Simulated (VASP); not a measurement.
# 1T-CaI2 monolayer and its bilayer, part 3 of 5

Aim: relax 1T-CaI2 monolayer, place its levels against the vacuum, then find how two sheets stack and bind.

VASP 6.6.1, plane waves and PAW; the level of theory is named at each step.

So far. Step 4 (Potential and states of the slab): The vacuum level lies 6.64 eV above the highest filled level at the upper face; both faces agree, as the slab has next to no dipole. Step 5 (The slab in a field, field -0.1): Energy at zero smearing: -10.53001 eV.

### Step 6. The slab in a field, field 0.1

Level of this step: PBE with D3(BJ); plane waves and PAW (Ca_pv, I) (VASP).

The input, INCAR:

```
SYSTEM = CaI2
PREC = Normal
ENCUT = 350
EDIFF = 1E-06
NELM = 120
ISMEAR = 0
SIGMA = 0.03
LREAL = .FALSE.
ALGO = Fast
GGA = PE
IVDW = 12
NBANDS = 17
LORBIT = 11
LWAVE = .FALSE.
LCHARG = .FALSE.
KPAR = 4
IDIPOL = 3
LDIPOL = .TRUE.
DIPOL = 0.5 0.5 0.5
EFIELD = 0.1
```

The input, POSCAR:

```
CaI2
1.0
    4.4441583729      0.0000000000      0.0000000000
   -2.2220791864      3.8487540494      0.0000000000
    0.0000000000      0.0000000000     22.0000000000
Ca I
1 2
Direct
    0.0000000000      0.0000000000      0.5000000000
    0.3333333333      0.6666666667      0.4187555813
    0.6666666667      0.3333333333      0.5812444187
```

The input, KPOINTS:

```
Automatic mesh
0
Gamma
9 9 1
0 0 0
```

The projector-augmented-wave data sets are Ca_pv and I (PBE family, release 64).

Run with:

```bash
$ mpirun -np 4 vasp_std
```

The log of the run:

```text
[... set-up lines as in an earlier step ...]
 entering main loop
       N       E                     dE             d eps       ncg     rms          rms(c)
DAV:   1     0.159638461379E+03    0.15964E+03   -0.65492E+03   442   0.754E+02
DAV:   2     0.161999282259E+02   -0.14344E+03   -0.13922E+03   549   0.204E+02
DAV:   3    -0.840492217400E+01   -0.24605E+02   -0.24264E+02   494   0.920E+01
DAV:   4    -0.990462972216E+01   -0.14997E+01   -0.14982E+01   639   0.270E+01
[...]
RMM:  19    -0.988797562183E+01   -0.81689E-05   -0.48010E-07   428   0.812E-03    0.589E-04
RMM:  20    -0.988798125696E+01   -0.56351E-05   -0.10120E-06   450   0.969E-03    0.522E-04
RMM:  21    -0.988798175731E+01   -0.50035E-06   -0.13409E-06   440   0.970E-03
   1 F= -.10530014E+02 E0= -.10530014E+02  d E =-.118954E-18
```

Elapsed: 16 s, on 4 MPI ranks of AMD EPYC 7R43, shared host; peak memory 0.78 GiB.

OUTCAR, selected parts (step 6):

```text
 Edisp (eV)   -0.64203

  Total      -0.03672    -0.03672    -0.01085    -0.00000     0.00000     0.00000
  in kB      -0.15636    -0.15636    -0.04620    -0.00000     0.00000     0.00000
  external pressure =       -0.12 kB  Pullay stress =        0.00 kB

 POSITION                                       TOTAL-FORCE (eV/Angst)
 -----------------------------------------------------------------------------------
      0.00000      0.00000     11.00000         0.000000      0.000000     -0.044433
     -0.00000      2.56584      9.21262        -0.000000      0.000000      0.019937
      2.22208      1.28292     12.78738         0.000000     -0.000000      0.024496
 -----------------------------------------------------------------------------------
    total drift:                                0.000000      0.000000     -0.000039

  FREE ENERGIE OF THE ION-ELECTRON SYSTEM (eV)
  ---------------------------------------------------
  free  energy   TOTEN  =       -10.5300144876 eV

  energy  without entropy=      -10.5300144876  energy(sigma->0) =      -10.53001449

[... 2 parts as in an earlier step ...]

[... 1 further part left out ...]
[key lines of the parts left out:]
E-fermi :  -3.8855
```

This step gave:

| Quantity | Value |
| --- | --- |
| electronic cycles | 21 |
| Fermi energy | -3.885 eV |
| dipole moment | 0, 0, 0.04874 e·Å |

Energy at zero smearing: -10.53001 eV.

### Step 7. With spin-orbit coupling

This step: PBE with D3(BJ), spin-orbit coupling; plane waves and PAW (Ca_pv, I) (VASP 6.6.1).

For heavy elements spin-orbit coupling shifts the highest filled levels.

Edit INCAR of step 6 so:

```diff
@@ -11,4 +11,8 @@
 IVDW = 12
-NBANDS = 17
-LORBIT = 11
+LNONCOLLINEAR = .TRUE.
+MAGMOM = 0 0 0 0 0 0 0 0 0
+NBANDS = 34
+GGA_COMPAT = .FALSE.
+LASPH = .TRUE.
+LSORBIT = .TRUE.
 LWAVE = .FALSE.
@@ -19,2 +23 @@
 DIPOL = 0.5 0.5 0.5
-EFIELD = 0.1
```

POSCAR is that of step 6.

KPOINTS is that of step 6.

The input, KPOINTS_OPT:

```
Line mode
14
Line-mode
Reciprocal
  0.00000000   0.00000000   0.00000000 GAMMA
  0.50000000   0.00000000   0.00000000 M

  0.50000000   0.00000000   0.00000000 M
  0.33333333   0.33333333   0.00000000 K

  0.33333333   0.33333333   0.00000000 K
  0.00000000   0.00000000   0.00000000 GAMMA
```

Run with:

```bash
$ mpirun -np 4 vasp_ncl
```

The log of the run:

```text
[... set-up lines as in an earlier step ...]
 entering main loop
       N       E                     dE             d eps       ncg     rms          rms(c)
DAV:   1     0.179361173302E+03    0.17936E+03   -0.60636E+03   960   0.769E+02
DAV:   2     0.228082381175E+02   -0.15655E+03   -0.15133E+03   974   0.218E+02
DAV:   3    -0.797149951337E+01   -0.30780E+02   -0.30150E+02  1082   0.105E+02
DAV:   4    -0.101218618336E+02   -0.21504E+01   -0.21462E+01  1182   0.320E+01
DAV:   5    -0.101831213510E+02   -0.61260E-01   -0.61245E-01  1340   0.589E+00    0.613E+00
RMM:   6    -0.101348486974E+02    0.48273E-01   -0.10187E-01  1216   0.215E+00    0.370E+00
RMM:   7    -0.101290543567E+02    0.57943E-02   -0.83834E-02  1296   0.159E+00    0.234E+00
RMM:   8    -0.101352819740E+02   -0.62276E-02   -0.94386E-02  1305   0.185E+00    0.330E-01
RMM:   9    -0.101351900969E+02    0.91877E-04   -0.73951E-03  1443   0.759E-01    0.217E-01
RMM:  10    -0.101352136813E+02   -0.23584E-04   -0.30361E-03  1430   0.361E-01    0.500E-02
RMM:  11    -0.101353539531E+02   -0.14027E-03   -0.84929E-04  1559   0.197E-01    0.456E-02
RMM:  12    -0.101355061540E+02   -0.15220E-03   -0.37507E-04  1478   0.107E-01    0.198E-02
RMM:  13    -0.101355970148E+02   -0.90861E-04   -0.12436E-04  1549   0.620E-02    0.112E-02
RMM:  14    -0.101356449148E+02   -0.47900E-04   -0.29109E-05  1460   0.310E-02    0.796E-03
RMM:  15    -0.101359241266E+02   -0.27921E-03   -0.36441E-05  1155   0.290E-02    0.135E-02
RMM:  16    -0.101359629572E+02   -0.38831E-04   -0.11538E-05  1379   0.183E-02    0.720E-03
RMM:  17    -0.101360041699E+02   -0.41213E-04   -0.34911E-06  1371   0.108E-02    0.478E-03
RMM:  18    -0.101360664929E+02   -0.62323E-04   -0.25914E-06  1081   0.914E-03    0.229E-03
RMM:  19    -0.101360757426E+02   -0.92496E-05   -0.10821E-06   961   0.620E-03    0.889E-04
RMM:  20    -0.101360889145E+02   -0.13172E-04   -0.65899E-07   845   0.613E-03    0.539E-04
RMM:  21    -0.101360938044E+02   -0.48900E-05   -0.62671E-07   898   0.607E-03    0.606E-04
RMM:  22    -0.101360945680E+02   -0.76359E-06   -0.50177E-07   885   0.699E-03
   1 F= -.10778127E+02 E0= -.10778127E+02  d E =-.259156E-23  mag=     0.0000     0.0000     0.0000
 Start KPOINTS_OPT (optional k-point list driver)
k-point batch [1-12\42]
       N       E                     dE             ncg
DAV:   1    -0.994267283853E+03   -0.29710E+04      980
DAV:   2    -0.278948910861E+04   -0.17952E+04      962
DAV:   3    -0.318299510298E+04   -0.39351E+03     1112
DAV:   4    -0.320967090600E+04   -0.26676E+02     1176
DAV:   5    -0.321067205327E+04   -0.10011E+01     1400
DAV:   6    -0.321068558970E+04   -0.13536E-01     1318
DAV:   7    -0.321068638988E+04   -0.80018E-03     1376
DAV:   8    -0.321068642071E+04   -0.30824E-04     1326
DAV:   9    -0.321068642261E+04   -0.19058E-05     1064
DAV:  10    -0.321068642276E+04   -0.14710E-06      774
[...]
k-point batch [37-42\42]
       N       E                     dE             ncg
DAV:   1     0.182569609459E+04   -0.76652E+03      500
DAV:   2     0.946470308102E+03   -0.87923E+03      476
DAV:   3     0.750005861619E+03   -0.19646E+03      560
DAV:   4     0.736053020917E+03   -0.13953E+02      582
DAV:   5     0.735473920350E+03   -0.57910E+00      704
DAV:   6     0.735467735047E+03   -0.61853E-02      672
DAV:   7     0.735467445593E+03   -0.28945E-03      656
DAV:   8     0.735467429313E+03   -0.16281E-04      696
DAV:   9     0.735467428457E+03   -0.85543E-06      536
```

Elapsed: 2.4 min, on 4 MPI ranks; peak memory 2 GiB; 9.6 min of CPU time.

OUTCAR, selected parts (step 7):

```text
   k-points           NKPTS =     12   k-points in BZ     NKDIM =     12   number of bands    NBANDS=     34

   NELECT =      22.0000    total number of electrons

 dipolmoment           0.000000      0.000000     -0.000000 electrons x Angstroem

 E-fermi :  -3.5157

 k-point     1 :       0.0000    0.0000    0.0000
  band No.  band energies     occupation
    ...
     18      -4.4161      1.00000
     19      -4.0042      1.00000
     20      -4.0042      1.00000
     21      -3.7188      1.00000
     22      -3.7188      1.00000
     23       0.4907      0.00000
     24       0.4912      0.00000
     25       0.5766      0.00000
     26       0.5766      0.00000
     27       0.5785      0.00000
    ...

 Edisp (eV)   -0.64203

  Total      -0.01881    -0.01881     0.02683    -0.00000     0.00000     0.00000
  in kB      -0.08007    -0.08007     0.11423    -0.00000     0.00000     0.00000
  external pressure =       -0.02 kB  Pullay stress =        0.00 kB

 POSITION                                       TOTAL-FORCE (eV/Angst)
 -----------------------------------------------------------------------------------
      0.00000      0.00000     11.00000        -0.000000      0.000000      0.000000
     -0.00000      2.56584      9.21262         0.000000     -0.000000     -0.011640
      2.22208      1.28292     12.78738        -0.000000      0.000000      0.011640
 -----------------------------------------------------------------------------------
    total drift:                               -0.000000      0.000000      0.000000

  FREE ENERGIE OF THE ION-ELECTRON SYSTEM (eV)
  ---------------------------------------------------
  free  energy   TOTEN  =       -10.7781272983 eV

  energy  without entropy=      -10.7781272983  energy(sigma->0) =      -10.77812730

 vacuum level on the upper side and lower side of the slab         2.561         2.561

 Spin-Orbit-Coupling matrix elements
 Ion:    1  E_soc:     -0.0054690
 Ion:    2  E_soc:     -0.2487584
 Ion:    3  E_soc:     -0.2487584

[... 7 parts as in an earlier step ...]

[... 8 further parts left out ...]
```

LASPH is switched on together with spin-orbit coupling, so the change from the scalar run holds both.

This step gave:

```yaml
electronic_cycles: 22
free_energy_toten: -10.78 eV
fermi_energy: -3.516 eV
least_gap_on_mesh_and_path: 3.449 eV
least_direct_gap_on_mesh_and_path: 4.145 eV
dipole_moment: 0, 0, 0 e·Å
```

On-site spin-orbit energy by atom:

| atom | on-site spin-orbit energy (eV) |
| --- | --- |
| Ca1 | -0.005 |
| I2 | -0.249 |
| I3 | -0.249 |

Electronic bands along the path, in eV, zero at the valence-band top; v1 is the highest filled band, c1 the lowest empty one:

| point | v4 | v3 | v2 | v1 | c1 | c2 | c3 | c4 |
| --- | --- | --- | --- | --- | --- | --- | --- | --- |
| Γ | -0.29 | -0.29 | 0.00 | 0.00 | 4.21 | 4.21 | 4.30 | 4.30 |
| 0.54 of the way | -0.77 | -0.77 | -0.42 | -0.42 | 3.75 | 3.75 | 4.79 | 4.79 |
| M | -0.81 | -0.81 | -0.79 | -0.79 | 3.45 | 3.45 | 5.19 | 5.19 |
| 0.54 of the way | -1.03 | -1.03 | -0.88 | -0.88 | 3.95 | 3.95 | 5.03 | 5.03 |
| K | -1.06 | -1.06 | -0.95 | -0.95 | 4.61 | 4.61 | 4.72 | 4.72 |
| 0.46 of the way | -0.92 | -0.92 | -0.54 | -0.54 | 4.16 | 4.16 | 4.29 | 4.29 |
| Γ | -0.29 | -0.29 | 0.00 | 0.00 | 4.21 | 4.21 | 4.30 | 4.30 |

### Step 8. A rigid stacking

This step: PBE with D3(BJ); plane waves and PAW (Ca_pv, I) (VASP 6.6.1).

System of this step: bilayer of 1T-CaI2 monolayer. The cell holds 6 atoms: 2 Ca and 4 I. Its edges and angles: a = 4.444 Å, b = 4.444 Å, c = 27.250 Å, α = 90.0°, β = 90.0°, γ = 120.0°. upper sheet same orientation, shifted by (0.00, 0.00). Vacuum lies along c.

Two rigid sheets are set at a typed distance in several high-symmetry stackings, to find where to start. The upper sheet is shifted or turned in the plane and never flipped over.

The input, INCAR:

```
SYSTEM = CaI2
PREC = Normal
ENCUT = 350
EDIFF = 1E-05
NELM = 120
ISMEAR = 0
SIGMA = 0.03
LREAL = .FALSE.
ALGO = Fast
GGA = PE
IVDW = 12
NBANDS = 28
LORBIT = 11
LWAVE = .FALSE.
LCHARG = .FALSE.
KPAR = 4
IDIPOL = 3
LDIPOL = .TRUE.
DIPOL = 0.5 0.5 0.5
```

The input, POSCAR:

```
CaI2
1.0
    4.4441583729      0.0000000000      0.0000000000
   -2.2220791864      3.8487540494      0.0000000000
    0.0000000000      0.0000000000     27.2495088456
Ca I
2 4
Direct
    0.0000000000      0.0000000000      0.3775252300
    0.0000000000      0.0000000000      0.6224747700
    0.3333333300      0.6666666700      0.3119322300
    0.6666666700      0.3333333300      0.4431182400
    0.3333333300      0.6666666700      0.5568817600
    0.6666666700      0.3333333300      0.6880677700
```

KPOINTS is that of step 7.

Run with:

```bash
$ mpirun -np 4 vasp_std
```

The log of the run:

```text
[banner, memory and clock lines left out]
running    4 mpi-ranks, on    1 nodes
 distrk:  each k-point on    1 cores,    4 groups
 distr:  one band on    1 cores,    1 groups

 POSCAR found type information on POSCAR CaI
 POSCAR found :  2 types and       6 ions
 LDA part: xc-table for (Slater+PW92), standard interpolation
 POSCAR, INCAR and KPOINTS ok, starting setup
 FFT: planning ... GRIDC
 FFT: planning ... GRID_SOFT
 FFT: planning ... GRID
 WAVECAR not read
 entering main loop
       N       E                     dE             d eps       ncg     rms          rms(c)
DAV:   1     0.411805116145E+03    0.41181E+03   -0.12810E+04   792   0.108E+03
DAV:   2     0.608196182193E+02   -0.35099E+03   -0.34314E+03   780   0.326E+02
DAV:   3    -0.144520202093E+02   -0.75272E+02   -0.71081E+02   956   0.139E+02
DAV:   4    -0.195835026278E+02   -0.51315E+01   -0.51254E+01   920   0.409E+01
DAV:   5    -0.197565153046E+02   -0.17301E+00   -0.17297E+00  1168   0.837E+00    0.544E+00
RMM:   6    -0.196655238051E+02    0.90991E-01   -0.23199E-01   940   0.270E+00    0.327E+00
RMM:   7    -0.196813841368E+02   -0.15860E-01   -0.68758E-01   907   0.367E+00    0.623E-01
RMM:   8    -0.196862556703E+02   -0.48715E-02   -0.64653E-02  1163   0.170E+00    0.774E-01
RMM:   9    -0.196946756033E+02   -0.84199E-02   -0.26284E-02  1163   0.742E-01    0.117E+00
RMM:  10    -0.196874100638E+02    0.72655E-02   -0.15492E-01  1197   0.138E+00    0.520E-01
RMM:  11    -0.196861500223E+02    0.12600E-02   -0.40759E-03  1090   0.367E-01    0.442E-01
RMM:  12    -0.196855614085E+02    0.58861E-03   -0.11250E-03  1211   0.195E-01    0.400E-01
RMM:  13    -0.196859683259E+02   -0.40692E-03   -0.28467E-04  1030   0.854E-02    0.436E-01
RMM:  14    -0.196847841096E+02    0.11842E-02   -0.14398E-03  1065   0.133E-01    0.369E-01
RMM:  15    -0.196849296732E+02   -0.14556E-03   -0.95753E-05  1008   0.646E-02    0.446E-01
RMM:  16    -0.196838521027E+02    0.10776E-02   -0.16469E-02  1247   0.496E-01    0.365E-01
RMM:  17    -0.196852787484E+02   -0.14266E-02   -0.40418E-03  1196   0.246E-01    0.738E-01
RMM:  18    -0.196844533746E+02    0.82537E-03   -0.81989E-04  1166   0.135E-01    0.511E-01
RMM:  19    -0.196840262127E+02    0.42716E-03   -0.10652E-03  1184   0.139E-01    0.269E-01
RMM:  20    -0.196838803126E+02    0.14590E-03   -0.17859E-03  1198   0.165E-01    0.212E-02
RMM:  21    -0.196839365714E+02   -0.56259E-04   -0.14475E-04  1062   0.528E-02    0.670E-02
RMM:  22    -0.196839985979E+02   -0.62026E-04   -0.21347E-05   624   0.343E-02    0.739E-02
RMM:  23    -0.196840089908E+02   -0.10393E-04   -0.33275E-05   927   0.266E-02    0.568E-02
RMM:  24    -0.196840114417E+02   -0.24509E-05   -0.14855E-05   550   0.169E-02
   1 F= -.21239010E+02 E0= -.21239010E+02  d E =-.202982E-13
```

Run time: 35 s. Hardware: 4 MPI ranks; peak memory 0.93 GiB.

From OUTCAR (step 8):

```text
   k-points           NKPTS =     12   k-points in BZ     NKDIM =     12   number of bands    NBANDS=     28

   ENCUT  =  350.0 eV  25.72 Ry    5.07 a.u.   6.78  6.78 41.57*2*pi/ulx,y,z

   NELECT =      44.0000    total number of electrons

 E-fermi :  -2.2495

 k-point     1 :       0.0000    0.0000    0.0000
  band No.  band energies     occupation
    ...
     18      -2.5620      2.00000
     19      -2.5620      2.00000
     20      -2.4478      2.00000
     21      -2.4447      2.00000
     22      -2.4447      2.00000
     23       2.0467      0.00000
     24       2.1070      0.00000
     25       2.1239      0.00000
     26       2.1491      0.00000
     27       2.1646      0.00000
    ...

 Edisp (eV)   -1.55500

  Total      -0.06635    -0.06635     0.32394    -0.00000     0.00000     0.00000
  in kB      -0.22809    -0.22809     1.11353    -0.00000     0.00000     0.00000
  external pressure =        0.22 kB  Pullay stress =        0.00 kB

 POSITION                                       TOTAL-FORCE (eV/Angst)
 -----------------------------------------------------------------------------------
      0.00000      0.00000     10.28738        -0.000000     -0.000000      0.009963
      0.00000      0.00000     16.96213         0.000000      0.000000     -0.009963
     -0.00000      2.56584      8.50000         0.000000      0.000000      0.013030
      2.22208      1.28292     12.07475        -0.000000      0.000000     -0.154451
     -0.00000      2.56584     15.17475        -0.000000      0.000000      0.154451
      2.22208      1.28292     18.74951        -0.000000     -0.000000     -0.013030
 -----------------------------------------------------------------------------------
    total drift:                                0.000000      0.000000     -0.000000

  FREE ENERGIE OF THE ION-ELECTRON SYSTEM (eV)
  ---------------------------------------------------
  free  energy   TOTEN  =       -21.2390099975 eV

  energy  without entropy=      -21.2390099975  energy(sigma->0) =      -21.23901000

 vacuum level on the upper side and lower side of the slab         3.897         3.897

[... 3 parts as in an earlier step ...]

[... 13 further parts left out ...]
```

Numbers from this step:

| Property | Result |
| --- | --- |
| electronic cycles | 24 |
| electrons | 44 |
| free energy (TOTEN) | -21.24 eV |
| Fermi energy | -2.249 eV |
| gap on the k-mesh | 3.635 eV |
| least direct gap on the k-mesh | 4.147 eV |

Force by atom:

| atom | x (eV/Å) | y (eV/Å) | z (eV/Å) | size |
| --- | --- | --- | --- | --- |
| Ca1 | 0.000 | 0.000 | 0.010 | 0.010 |
| Ca2 | 0.000 | 0.000 | -0.010 | 0.010 |
| I3 | 0.000 | 0.000 | 0.013 | 0.013 |
| I4 | 0.000 | 0.000 | -0.154 | 0.154 |
| I5 | 0.000 | 0.000 | 0.154 | 0.154 |
| I6 | 0.000 | 0.000 | -0.013 | 0.013 |

Energy at zero smearing: -21.23901 eV.

### Step 9. A rigid stacking

INCAR is that of step 8.

The input, POSCAR:

```
CaI2
1.0
    4.4441583729      0.0000000000      0.0000000000
   -2.2220791864      3.8487540494      0.0000000000
    0.0000000000      0.0000000000     27.2495088456
Ca I
2 4
Direct
    0.0000000000      0.0000000000      0.3775252300
    0.3333333300      0.6666666700      0.6224747700
    0.3333333300      0.6666666700      0.3119322300
    0.6666666700      0.3333333300      0.4431182400
    0.6666666700      0.3333333300      0.5568817600
    0.0000000000      1.0000000000      0.6880677700
```

KPOINTS is that of step 8.

Run with:

```bash
$ mpirun -np 4 vasp_std
```

The log of the run:

```text
[... set-up lines as in an earlier step ...]
 entering main loop
       N       E                     dE             d eps       ncg     rms          rms(c)
DAV:   1     0.401089385561E+03    0.40109E+03   -0.12928E+04   828   0.108E+03
DAV:   2     0.638995374148E+02   -0.33719E+03   -0.33023E+03   724   0.317E+02
DAV:   3    -0.136834283452E+02   -0.77583E+02   -0.74998E+02   964   0.139E+02
DAV:   4    -0.189978979796E+02   -0.53145E+01   -0.53075E+01   920   0.408E+01
[...]
RMM:  12    -0.190701137701E+02   -0.40654E-03   -0.96150E-04  1010   0.143E-01    0.981E-02
RMM:  13    -0.190701690811E+02   -0.55311E-04   -0.18524E-04  1074   0.816E-02    0.906E-02
RMM:  14    -0.190701621313E+02    0.69498E-05   -0.55700E-05   798   0.408E-02
   1 F= -.20610706E+02 E0= -.20610706E+02  d E =-.612175E-12
```

Elapsed: 24 s, on 4 MPI ranks; peak memory 0.93 GiB.

From OUTCAR (step 9):

```text
 Edisp (eV)   -1.54054

  Total      -0.41659    -0.41659     6.32650    -0.00000     0.00000     0.00000
  in kB      -1.43201    -1.43201    21.74731    -0.00000     0.00000     0.00000
  external pressure =        6.29 kB  Pullay stress =        0.00 kB

 POSITION                                       TOTAL-FORCE (eV/Angst)
 -----------------------------------------------------------------------------------
      0.00000      0.00000     10.28738         0.000000      0.000000     -0.124520
     -0.00000      2.56584     16.96213        -0.000000     -0.000000      0.124520
     -0.00000      2.56584      8.50000        -0.000000      0.000000      0.017937
      2.22208      1.28292     12.07475         0.000000      0.000000     -1.833261
      2.22208      1.28292     15.17475         0.000000     -0.000000      1.833261
      0.00000      0.00000     18.74951         0.000000     -0.000000     -0.017937
 -----------------------------------------------------------------------------------
    total drift:                               -0.000010      0.000006     -0.000561

  FREE ENERGIE OF THE ION-ELECTRON SYSTEM (eV)
  ---------------------------------------------------
  free  energy   TOTEN  =       -20.6107057835 eV

  energy  without entropy=      -20.6107057835  energy(sigma->0) =      -20.61070578

[... 2 parts as in an earlier step ...]

[... 1 further part left out ...]
[key lines of the parts left out:]
E-fermi :  -1.7407
```

Energy at zero smearing: -20.61071 eV.

(Continued in part 4 of 5.)

[Lines on the potential files, build, host, timing and source positions are cut from VASP's logs without a mark.]

[Logs are printed without paths, hosts, clocks, repeated set-up lines and the standing remarks that a program may print on its own settings, such as how far it seeks lower states.]

[Hosts, paths, dates, database ids (printed as entryN), source tags and the programs' standing remarks are cut or masked in the printed files.]

[Runs that stopped without an error message from VASP are left out.]

[In band tables of VASP the shares of atoms and orbitals are scaled to a sum of 1 inside the atoms' spheres.]

[VASP counts the dipole in electrons times Å, so a positive number points the physical dipole along −c.]
